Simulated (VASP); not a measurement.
Input for VASP

**INCAR**
```
SYSTEM = AlB2
PREC = Accurate
ENCUT = 520
EDIFF = 1E-6
NELM = 100
ALGO = Normal
LREAL = .FALSE.
LASPH = .TRUE.
ISMEAR = 1
SIGMA = 0.1
LWAVE = .FALSE.
LCHARG = .FALSE.
ISIF = 2
METAGGA = R2SCAN
LEPSILON = .TRUE.
```

**KPOINTS**
```
Automatic mesh
0
Gamma
9 9 7
0 0 0
```

### POSCAR
```
AlB2
1
    1.5351000000    -2.6588710000     0.0000000000
    1.5351000000     2.6588710000     0.0000000000
    0.0000000000     0.0000000000     3.3252000000
Al B
1 2
Direct
  0.0000000000   0.0000000000   0.0000000000
  0.3333330000   0.6666670000   0.5000000000
  0.6666670000   0.3333330000   0.5000000000
```

POTCAR, in this order: Al B (PBE.64 set). Program: vasp_std.

Task: What happens when VASP runs on this input?

Result: There is a fault: LEPSILON was set with a meta-GGA. VASP stops with an error: You have switched on METAGGA and linear-response routines. This combination is currently not supported. If you have selected LEPSILON=.TRUE., you can try using LCALCEPS=.TRUE. instead. In all other cases, VASP will stop. SOOO sorry... ----> I REFUSE TO CONTINUE WITH THIS SICK JOB ... BYE!!! <----

standard output:
```
 POSCAR found type information on POSCAR AlB
 POSCAR found :  2 types and       3 ions
 Reading from existing POTCAR
 Reading from existing POTCAR

 -----------------------------------------------------------------------------
|                                                                             |
|               ----> ADVICE to this user running VASP <----                  |
|                                                                             |
|     You enforced a specific xc type in the INCAR file but a different       |
|     type was found in the POTCAR file.                                      |
|     I HOPE YOU KNOW WHAT YOU ARE DOING!                                     |
|                                                                             |
 -----------------------------------------------------------------------------

 LDA part: xc-table for (None), standard interpolation
 POSCAR, INCAR and KPOINTS ok, starting setup
 WAVECAR not read
 entering main loop
       N       E                     dE             d eps       ncg     rms          rms(c)
DAV:   1     0.175556748537E+01    0.17556E+01   -0.40080E+03   800   0.898E+02
DAV:   2    -0.235779014085E+02   -0.25333E+02   -0.23968E+02  1096   0.123E+02
DAV:   3    -0.238968071145E+02   -0.31891E+00   -0.31388E+00  1056   0.166E+01
DAV:   4    -0.238980250500E+02   -0.12179E-02   -0.12181E-02  1208   0.764E-01
DAV:   5    -0.238980255600E+02   -0.51004E-06   -0.51006E-06  1088   0.160E-02    0.573E+00
DAV:   6    -0.215921522456E+02    0.23059E+01   -0.28364E+00   896   0.112E+01    0.293E+00
DAV:   7    -0.214652411511E+02    0.12691E+00   -0.70221E-01  1016   0.521E+00    0.101E+00
DAV:   8    -0.214714295289E+02   -0.61884E-02   -0.16183E-02   928   0.149E+00    0.393E-01
DAV:   9    -0.214721109279E+02   -0.68140E-03   -0.14081E-03  1032   0.440E-01    0.123E-01
DAV:  10    -0.214721667108E+02   -0.55783E-04   -0.53812E-05  1088   0.810E-02    0.358E-02
DAV:  11    -0.214721816465E+02   -0.14936E-04   -0.21470E-05   872   0.520E-02    0.147E-02
DAV:  12    -0.214721814799E+02    0.16656E-06   -0.63612E-07   776   0.846E-03
   1 F= -.21472181E+02 E0= -.21471736E+02  d E =-.133721E-02

 -----------------------------------------------------------------------------
|                                                                             |
|     EEEEEEE  RRRRRR   RRRRRR   OOOOOOO  RRRRRR      ###     ###     ###     |
|     E        R     R  R     R  O     O  R     R     ###     ###     ###     |
|     E        R     R  R     R  O     O  R     R     ###     ###     ###     |
|     EEEEE    RRRRRR   RRRRRR   O     O  RRRRRR       #       #       #      |
|     E        R   R    R   R    O     O  R   R                               |
|     E        R    R   R    R   O     O  R    R      ###     ###     ###     |
|     EEEEEEE  R     R  R     R  OOOOOOO  R     R     ###     ###     ###     |
|                                                                             |
|     You have switched on METAGGA and linear-response routines. This         |
|     combination is currently not supported. If you have selected            |
|     LEPSILON=.TRUE., you can try using LCALCEPS=.TRUE. instead. In all      |
|     other cases, VASP will stop. SOOO sorry...                              |
|                                                                             |
|       ---->  I REFUSE TO CONTINUE WITH THIS SICK JOB ... BYE!!! <----       |
|                                                                             |
 -----------------------------------------------------------------------------
```

To mend it, use a GGA with LEPSILON, or finite fields (LCALCEPS) with the meta-GGA. The plain static run on this cell (PBE GGA, plane waves, VASP's PBE PAW potentials (set 64)) converges, and its OSZICAR ends with
```
   1 F= -.17220883E+02 E0= -.17220797E+02  d E =-.256961E-03
```

The compound is AlB2 in the AlB2 type structure. The cell was not relaxed at this level. The electron count is odd and the run is not spin-polarised, which forces a metal.
